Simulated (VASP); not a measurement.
All values below come from PBEsol GGA, VASP's PBE PAW potentials (set 64) (plane waves; VASP).

The input files of a VASP run:

### KPOINTS
```
kpoints
0
gamma
5 5 5
```

### POSCAR
```
K2NiO2
1
   -1.9618350000     1.9618350000     6.3698650000
    1.9618350000    -1.9618350000     6.3698650000
    1.9618350000     1.9618350000    -6.3698650000
K Ni O
2 1 2
Direct
  0.6544100000   0.6544100000   0.0000000000
  0.3455900000   0.3455900000   0.0000000000
  0.0000000000   0.0000000000   0.0000000000
  0.1327100000   0.1327100000   0.0000000000
  0.8672900000   0.8672900000   0.0000000000
```

### INCAR
```
ISPIN=2   # spin-polarised
ISIF=2
LASPH=T   # aspherical one-centre terms
SIGMA=0.05   # width (eV)
LREAL=F
LCHARG=F
EDIFF=1E-6   # SCF stop (eV)
PREC=Accurate
ISMEAR=-1   # Fermi-Dirac
LWAVE=F
ALGO=Normal
SYSTEM=K2NiO2
GGA=PS   # PBEsol
LMAXMIX=4   # l cut-off of mixed one-centre charges
ENCUT=400   # plane-wave cut-off (eV)
NELM=100   # most electronic steps
LORBIT=11   # lm-projected
```

POTCAR, in this order: K_sv Ni O (PBE.64 set). Program: vasp_std. The INCAR's line for the spin-polarised start is left out here.

Output

File OSZICAR:
```
       N       E                     dE             d eps       ncg     rms          rms(c)
DAV:   1     0.328230719159E+03    0.32823E+03   -0.16707E+04  1800   0.130E+03
DAV:   2     0.736778218507E+01   -0.32086E+03   -0.31154E+03  2017   0.379E+02
DAV:   3    -0.300524709722E+02   -0.37420E+02   -0.37071E+02  2544   0.130E+02
DAV:   4    -0.321645269537E+02   -0.21121E+01   -0.21086E+01  2723   0.241E+01
DAV:   5    -0.322267764159E+02   -0.62249E-01   -0.62231E-01  2720   0.412E+00    0.260E+01
DAV:   6    -0.345413488471E+02   -0.23146E+01   -0.13043E+02  2398   0.120E+02    0.409E+01
DAV:   7    -0.244691975888E+02    0.10072E+02   -0.26369E+01  2258   0.728E+01    0.861E+00
DAV:   8    -0.246376909966E+02   -0.16849E+00   -0.59050E+00  2640   0.257E+01    0.623E+00
DAV:   9    -0.245393424387E+02    0.98349E-01   -0.75895E-01  2710   0.104E+01    0.252E+00
DAV:  10    -0.245361153870E+02    0.32271E-02   -0.11690E-01  2722   0.328E+00    0.102E+00
DAV:  11    -0.245334354073E+02    0.26800E-02   -0.29480E-02  2746   0.231E+00    0.321E-01
DAV:  12    -0.245346593094E+02   -0.12239E-02   -0.43894E-03  2025   0.472E-01    0.144E-01
DAV:  13    -0.245349023408E+02   -0.24303E-03   -0.67448E-04  2552   0.313E-01    0.763E-02
DAV:  14    -0.245350737758E+02   -0.17143E-03   -0.17486E-04  1937   0.930E-02    0.290E-02
DAV:  15    -0.245351185442E+02   -0.44768E-04   -0.30661E-05  2174   0.380E-02    0.153E-02
DAV:  16    -0.245351266664E+02   -0.81222E-05   -0.87772E-06  2095   0.281E-02    0.587E-03
DAV:  17    -0.245351273895E+02   -0.72314E-06   -0.97001E-07  1628   0.856E-03
   1 F= -.24535127E+02 E0= -.24535107E+02  d E =-.416263E-04  mag=     2.0000
```

OUTCAR:
```
------------------------ aborting loop because EDIFF is reached ----------------------------------------
  FORCE on cell =-STRESS in cart. coord.  units (eV):
  Direction    XX          YY          ZZ          XY          YZ          ZX
  --------------------------------------------------------------------------------------
  Total       -1.5155720     -1.5155720     -2.0333823      0.0000000      0.0000000      0.0000000
  in kB      -24.7612169    -24.7612169    -33.2211331      0.0000000      0.0000000      0.0000000
  external PRESSURE =     -27.5811890 kB  Pullay stress =       0.0000000 kB
  volume of cell :       98.07
      direct lattice vectors                 reciprocal lattice vectors
    -1.961835000  1.961835000  6.369865000     0.000000000  0.254863431  0.078494599
     1.961835000 -1.961835000  6.369865000     0.254863431  0.000000000  0.078494599
     1.961835000  1.961835000 -6.369865000     0.254863431  0.254863431  0.000000000
 POSITION                                       TOTAL-FORCE (eV/Angst)
 -----------------------------------------------------------------------------------
      0.00000      0.00000      8.33701        -0.000000     -0.000000     -0.067259
      0.00000      0.00000      4.40272        -0.000000     -0.000000      0.067259
      0.00000      0.00000      0.00000        -0.000000     -0.000000      0.000000
      0.00000      0.00000      1.69069         0.000000      0.000000     -0.128542
      0.00000      0.00000     11.04904        -0.000000     -0.000000      0.128542
 -----------------------------------------------------------------------------------
    total drift:                                0.000000     -0.000000      0.000000
  FREE ENERGIE OF THE ION-ELECTRON SYSTEM (eV)
  ---------------------------------------------------
  free  energy   TOTEN  =       -24.5351273895 eV

  energy  without entropy=      -24.5350857632  energy(sigma->0) =      -24.53510658

 total charge

# of ion       s       p       d       tot
------------------------------------------
    1        1.959   5.569   0.037   7.566
    2        1.959   5.569   0.037   7.566
    3        0.631   0.618   8.226   9.475
    4        1.589   3.381   0.000   4.970
    5        1.589   3.381   0.000   4.970
--------------------------------------------------
tot          7.728  18.518   8.300  34.547

 magnetization (x)

# of ion       s       p       d       tot
------------------------------------------
    1        0.000   0.002   0.001   0.003
    2        0.000   0.002   0.001   0.003
    3       -0.006  -0.013   1.227   1.208
    4        0.004   0.322   0.000   0.326
    5        0.004   0.322   0.000   0.326
--------------------------------------------------
tot          0.002   0.634   1.230   1.865
```
(Selected blocks of OUTCAR.)

At this cut-off the stress carries a Pulay error, which pulls relaxed volumes low. The run has a spin-polarised start. Other spin orders were not tried in this run.

The structure comes from a computed database's K2NiO2 entry; how it stands against other phases isn't given here. The cell was not relaxed at this level. The k-mesh is coarse (spacing up to 0.45 per Å, 2π included), so the numbers may not be converged in it.
